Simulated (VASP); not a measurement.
# AlZn3 (P1) in VASP: single point with PBE

Aim: the single point of AlZn3 with PBE.

Program: VASP 6.6.1. These are calculated values, not measurements. Logs are shortened: lines on timing, memory, paths and dates and some standing lists are left out, and cuts for length are marked.

## Step 1: The cell of the first run

The typed cell holds 8 atoms: a = 5.151 Å, b = 5.150 Å, c = 4.843 Å, α = 89.99°, β = 90.05°, γ = 89.98°.

## Step 2: Single point, PBE

The input, INCAR:

```
SYSTEM = AlZn3
ALGO = Fast ; EDIFF = 1E-6
ENCUT = 520 ; GGA = PE
ISIF = 2 ; ISMEAR = 0
LASPH = .TRUE. ; LCHARG = .TRUE.
LELF = .TRUE. ; LREAL = .FALSE.
LVHAR = .TRUE. ; LWAVE = .FALSE.
NBANDS = 49 ; NELM = 100
PREC = Accurate ; SIGMA = 0.2
```

The input, KPOINTS:

```
k-points
0
G
  4 4 4
  0 0 0
```

The input, POSCAR:

```
AlZn3
1.0
    5.1511302553      0.0010308120      0.0007455830
    0.0010285293      5.1499922704      0.0004538129
   -0.0051940067      0.0003502767      4.8427457960
Al Zn
2 6
Direct
    0.0000776702      0.0000259738     -0.0001014698
    0.4999148796      0.4999950364      0.5000765302
    0.2524517020      0.0008560571      0.5003034388
    0.4986802615      0.7523963921     -0.0001162092
    0.7475535185     -0.0007731534      0.4996598676
    0.5013729333      0.2475028617      0.0002294204
    0.0011413883      0.4991759056      0.7499563241
   -0.0011923536      0.5008209266      0.2499920977
```

Potentials or basis: VASP PAW PBE potentials, release 64 (Al, Zn).

The run is started by

```bash
$ cat potpaw_PBE.64/Al/POTCAR potpaw_PBE.64/Zn/POTCAR > POTCAR
$ mpirun -np 1 vasp_std > vasp.out
```

OUTCAR:

```text
SYSTEM = AlZn3
   EDIFF = 1E-6
   ENCUT = 520
   GGA = PE
   ISIF = 2
   ISMEAR = 0
   LASPH = .TRUE.
   LREAL = .FALSE.
   NELM = 100
   PREC = Accurate

 ion  position               nearest neighbor table
   1  0.000  0.000  1.000-   3 2.75   5 2.75   5 2.75   3 2.75   7 2.84   8 2.84   7 2.85   8 2.85
                             4 2.87   6 2.87   6 2.88   4 2.88
   2  0.500  0.500  0.500-   4 2.75   6 2.75   4 2.75   6 2.75   7 2.84   8 2.84   8 2.85   7 2.85
                             3 2.87   5 2.87   5 2.88   3 2.88
   3  0.252  0.001  0.500-   5 2.55   5 2.60   1 2.75   1 2.75   2 2.87   2 2.88   4 3.02   6 3.02
                             4 3.02   6 3.02
   4  0.499  0.752  1.000-   6 2.55   6 2.60   2 2.75   2 2.75   1 2.87   1 2.88   3 3.02   5 3.02
                             3 3.02   5 3.02
   5  0.748  0.999  0.500-   3 2.55   3 2.60   1 2.75   1 2.75   2 2.87   2 2.88   6 3.01   4 3.02
                             6 3.02   4 3.02
   6  0.501  0.248  0.000-   4 2.55   4 2.60   2 2.75   2 2.75   1 2.87   1 2.88   5 3.01   3 3.02
                             5 3.02   3 3.02
   7  0.001  0.499  0.750-   8 2.42   8 2.42   2 2.84   1 2.84   1 2.85   2 2.85
   8  0.999  0.501  0.250-   7 2.42   7 2.42   1 2.84   2 2.84   1 2.85   2 2.85

  LATTYP: Found a triclinic cell.
 ALAT       =     8.7488197164
 B/A-ratio  =     0.5886499619
 C/A-ratio  =     0.5535316478
 COS(alpha) =     0.0001602350
 COS(beta)  =     0.5541722266
 COS(gamma) =     0.5885032386

  Lattice vectors:

 A1 = (   5.1552957327,  -5.1493117351,  -4.8424540259)
 A2 = (  -0.0010285293,  -5.1499922704,  -0.0004538129)
 A3 = (   0.0051940067,  -0.0003502767,  -4.8427457960)

Analysis of symmetry for initial positions (statically):
=====================================================================
 Subroutine PRICEL returns:
 Original cell was already a primitive cell.

 Routine SETGRP: Setting up the symmetry group for a
 triclinic supercell.

 Subroutine GETGRP returns: Found  1 space group operations
 (whereof  1 operations were pure point group operations)
 out of a pool of  2 trial point group operations.

The static configuration has the point symmetry C_1 .

Analysis of symmetry for dynamics (positions and initial velocities):
=====================================================================
 Subroutine PRICEL returns:
 Original cell was already a primitive cell.

 Routine SETGRP: Setting up the symmetry group for a
 triclinic supercell.

 Subroutine GETGRP returns: Found  1 space group operations
 (whereof  1 operations were pure point group operations)
 out of a pool of  2 trial point group operations.

The dynamic configuration has the point symmetry C_1 .

 Subroutine INISYM returns: Found  1 space group operations
 (whereof  1 operations are pure point group operations),
 and found     1 'primitive' translations

----------------------------------------------------------------------------------------

                                     Primitive cell

  volume of cell :     128.4697

  direct lattice vectors                    reciprocal lattice vectors
     5.151130255  0.001030812  0.000745583     0.194132129 -0.000038789  0.000208216
     0.001028529  5.149992270  0.000453813    -0.000038855  0.194175058 -0.000014086
    -0.005194007  0.000350277  4.842745796    -0.000029885 -0.000018190  0.206494392

  length of vectors
     5.151130412  5.149992393  4.842748594     0.194132245  0.194175062  0.206494395

  position of ions in fractional coordinates (direct lattice)
     0.000077670  0.000025974  0.999898530
     0.499914880  0.499995036  0.500076530
     0.252451702  0.000856057  0.500303439
     0.498680261  0.752396392  0.999883791
     0.747553518  0.999226847  0.499659868
     0.501372933  0.247502862  0.000229420
     0.001141388  0.499175906  0.749956324
     0.998807646  0.500820927  0.249992098

  ion indices of the primitive-cell ions
   primitive index   ion index
                 1           1
                 2           2
                 3           3
                 4           4
                 5           5
                 6           6
                 7           7
                 8           8

----------------------------------------------------------------------------------------

 KPOINTS: k-points

Automatic generation of k-mesh.
 Grid dimensions read from file:
 generate k-points for:    4    4    4

 Generating k-lattice:

  Cartesian coordinates                     Fractional coordinates (reciprocal lattice)
     0.048533032 -0.000009697  0.000052054     0.250000000 -0.000000000  0.000000000
    -0.000009714  0.048543764 -0.000003522     0.000000000  0.250000000  0.000000000
    -0.000007471 -0.000004548  0.051623598     0.000000000  0.000000000  0.250000000

  Length of vectors
     0.048533061  0.048543766  0.051623599

  Shift w.r.t. Gamma in fractional coordinates (k-lattice)
     0.000000000  0.000000000  0.000000000

 Subroutine IBZKPT returns following result:
 ===========================================

 Found     36 irreducible k-points:

 Following reciprocal coordinates:
            Coordinates               Weight
  0.000000  0.000000  0.000000      1.000000
  0.250000 -0.000000  0.000000      2.000000
  0.500000 -0.000000  0.000000      1.000000
  0.000000  0.250000  0.000000      2.000000
  0.250000  0.250000 -0.000000      2.000000
  0.500000  0.250000  0.000000      2.000000
[... 16 lines left out ...]
  0.000000 -0.250000  0.250000      2.000000
  0.250000 -0.250000  0.250000      2.000000
 [... further k-points ...]
   k-points           NKPTS =     36   k-points in BZ     NKDIM =     36   number of bands    NBANDS=     49
   number of dos      NEDOS =    301   number of ions     NIONS =      8
   total plane-waves  NPLWV =  57600
   dimension x,y,z NGX =    40 NGY =   40 NGZ =   36
   dimension x,y,z NGXF=    80 NGYF=   80 NGZF=   72
   ions per type =               2   6
   NGX,Y,Z   is equivalent  to a cutoff of  12.91, 12.91, 12.36 a.u.
   NGXF,Y,Z  is equivalent  to a cutoff of  25.82, 25.82, 24.72 a.u.
 SYSTEM =  AlZn3
   PREC   = accura    normal or accurate (medium, high low for compatibility)
   ISTART =      0    job   : 0-new  1-cont  2-samecut
   ICHARG =      2    charge: 1-file 2-atom 10-const
   ISPIN  =      1    spin polarized calculation?
   LNONCOLLINEAR =      F non collinear calculations
   LSORBIT =      F    spin-orbit coupling
   LASPH  =      T    aspherical Exc in radial PAW
   ENCUT  =  520.0 eV  38.22 Ry    6.18 a.u.   9.58  9.58  9.00*2*pi/ulx,y,z
   NELM   =    100;   NELMIN=  2; NELMDL= -5     # of ELM steps
   EDIFF  = 0.1E-05   stopping-criterion for ELM
   LREAL  =      F    real-space projection
   EDIFFG = 0.1E-04   stopping-criterion for IOM
   NSW    =      0    number of steps for IOM
   IBRION =     -1    ionic relax: 0-MD 1-quasi-New 2-CG
   NFREE  =      0    steps in history (QN), initial steepest desc. (CG)
   ISIF   =      2    stress and relaxation
   ISYM   =      2    0-nonsym 1-usesym 2-fastsym
   POTIM  = 0.5000    time-step for ionic-motion
   TEBEG  =    0.0;   TEEND  =   0.0 temperature during run
   PSTRESS=    0.0 pullay stress
   NELECT =      78.0000    total number of electrons
   NUPDOWN=      -1.0000    fix difference up-down
   EMIN   =  10.00;   EMAX   =-10.00  energy-range for DOS
   EFERMI =   0.00;   METHOD = LEGACY
   ISMEAR =     0;   SIGMA  =   0.20  broadening in eV -4-tet -1-fermi 0-gaus
   EFERMI_NEDOS =   21; number of points for ismear=-14 and -15
   IALGO  =     68    algorithm
   IMIX   =      4    mixing-type and parameters
     AMIX     =   0.40;   BMIX     =  1.00
     AMIX_MAG =   1.60;   BMIX_MAG =  1.00
  volume/ion in A,a.u.               =      16.06       108.37
  Fermi-wavevector in a.u.,A,eV,Ry     =   1.386243  2.619620 26.145910  1.921670
  Thomas-Fermi vector in A             =   2.510577
   LORBIT       =      0    0 simple, 1 ext, 2 COOP (PROOUT), +10 PAW based schemes
   GGA     = PE    functional components
   LHFCALC =     F    Hartree Fock is set to
   AEXX    =    0.0000 exact exchange contribution
   IVDW    =     0    specifies the selected vdW correction
   LEPSILON=     F    determine dielectric tensor
   LRPA    =     F    only Hartree local field effects (RPA)
 non-spin polarized calculation
 RMM-DIIS sequential band-by-band and
 Gauss-broadening in eV      SIGMA  =   0.20
  energy-cutoff  :      520.00
  volume of cell :      128.47
 maximum number of plane-waves:      3479
 NGX is ok and might be reduce to    40
   NGX = 19   NGY = 19   NGZ = 19

 number of electron      77.9999994 magnetization

 Free energy of the ion-electron system (eV)
  ---------------------------------------------------
  ext. energy  EPLUGINS =         0.00000000
  ---------------------------------------------------
  free energy    TOTEN  =       -13.48832423 eV

  energy without entropy =      -13.45375906  energy(sigma->0) =      -13.47104164

 E-fermi :   4.1643     XC(G=0): -11.0276

 val. band max:        4.1465435587   @ k =   0.0000   0.2500   0.5000
 cond. band min:       4.3334538456   @ k =   0.0000   0.2500   0.5000
 fundamental gap:      0.1869102869
 Fermi energy:         4.1643053401

 k-point     1 :       0.0000    0.0000    0.0000
  band No.  band energies     occupation
      1      -6.2101      2.00000
      2      -4.2213      2.00000
      3      -4.0299      2.00000
      4      -3.9434      2.00000
      5      -3.9149      2.00000
      6      -3.8736      2.00000
[... 41 lines left out ...]
     48       7.2493      0.00000
     49       7.4887      0.00000

 k-point     2 :       0.2500   -0.0000    0.0000
  band No.  band energies     occupation
      1      -5.8584      2.00000
      2      -4.2556      2.00000
      3      -4.0877      2.00000
      4      -4.0118      2.00000
      5      -3.8303      2.00000
      6      -3.8141      2.00000
[... 1136 lines left out ...]
 k-point    24 :       0.2500   -0.2500    0.2500
  band No.  band energies     occupation
      1      -5.1229      2.00000
      2      -4.0625      2.00000
      3      -4.0138      2.00000
      4      -3.8883      2.00000
      5      -3.8428      2.00000
      6      -3.7326      2.00000
[... 41 lines left out ...]
     48       9.7301      0.00000
     49      10.4123      0.00000

 [... further k-points ...]

------------------------ aborting loop because EDIFF is reached ----------------------------------------

  FORCE on cell =-STRESS in cart. coord.  units (eV):
  Direction    XX          YY          ZZ          XY          YZ          ZX
  --------------------------------------------------------------------------------------
  -------------------------------------------------------------------------------------
  Total        0.1318000      0.1415960      0.2499080     -0.0069475      0.0000810      0.0129337
  in kB        1.6437097      1.7658785      3.1166638     -0.0866441      0.0010106      0.1612999
  external PRESSURE =       2.1754173 kB  Pullay stress =       0.0000000 kB

 VOLUME and BASIS-vectors are now :
 -----------------------------------------------------------------------------
  energy-cutoff  :      520.00
  volume of cell :      128.47
      direct lattice vectors                 reciprocal lattice vectors
     5.151130255  0.001030812  0.000745583     0.194132129 -0.000038789  0.000208216
     0.001028529  5.149992270  0.000453813    -0.000038855  0.194175058 -0.000014086
    -0.005194007  0.000350277  4.842745796    -0.000029885 -0.000018190  0.206494392

 POSITION                                       TOTAL-FORCE (eV/Angst)
 -----------------------------------------------------------------------------------
     -0.00479      0.00048      4.84225        -0.001422     -0.000840      0.002108
      2.57304      2.57566      2.42234         0.001374      0.000558     -0.001055
      1.29781      0.00484      2.42303         0.000166     -0.000562     -0.001933
      2.56435      3.87570      4.84290         0.001173      0.000354      0.000653
      3.84918      5.14696      2.42074         0.000021     -0.000343      0.000599
      2.58289      1.27515      0.00160        -0.000311      0.000047     -0.000505
      0.00250      2.57102      3.63208        -0.000792      0.000233      0.001667
      5.14420      2.58034      1.21162        -0.000209      0.000553     -0.001534
 -----------------------------------------------------------------------------------
    total drift:                                0.000001      0.000048     -0.000011

  FREE ENERGIE OF THE ION-ELECTRON SYSTEM (eV)
  ---------------------------------------------------
  free  energy   TOTEN  =       -13.4883242251 eV

  energy  without entropy=      -13.4537590571  energy(sigma->0) =      -13.47104164
```

Run time: 6.2 min. Hardware: 1 thread of Intel Xeon 8259CL, shared host; peak memory 0.33 GiB.

What came out:

```yaml
Free_energy: -13.4883 eV
Pressure: 0.2 GPa
Band_gap_on_the_k_mesh: zero (bands 39 and 40 overlap by 7.09 eV)
```

Forces on the atoms (eV/Å):
```
Al  -0.001 -0.001  0.002
Al   0.001  0.001 -0.001
Zn   0.000 -0.001 -0.002
Zn   0.001  0.000  0.001
Zn   0.000  0.000  0.001
Zn   0.000  0.000 -0.001
Zn  -0.001  0.000  0.002
Zn   0.000  0.001 -0.002
```

The gap in the log of VASP goes by the Fermi energy; the results here count the filled bands.